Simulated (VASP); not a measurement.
A 63-atom supercell of BN (zinc blende) holds B vacancy in charge state -2. It is relaxed twice, with the total moment held at 1 and at 3 μB. Computed with PBE GGA, VASP's PBE PAW potentials (set 64) (plane waves; VASP). Run with PREC = Normal, LREAL = Auto, ISYM = 0, NELECT = 255.0, EDIFF = 1E-5, 400 eV cut-off, 1×1×1 Γ-centred mesh, Gaussian smearing of 0.050 eV, potentials B N.

The cell is charged, with a uniform compensating background. The supercell is sampled at Γ alone, which is coarse: total energies, pressure and levels can be off, energies of defects by several tenths of an eV.

Q: Which spin state lies lower, and by how much?

A: The state with 1 μB lies lower, by 3.03 eV. In this charge state the vacancy's own levels hold just one hole, so 3 μB is reached only by lifting an electron to the conduction band edge. The difference is mostly the cost of that excitation, not an exchange splitting within the defect's levels. The smearing shares electrons among the vacancy's near-degenerate levels, so a Jahn–Teller distortion may be missed.

The cell is a supercell with a defect, built from BN (zinc blende).
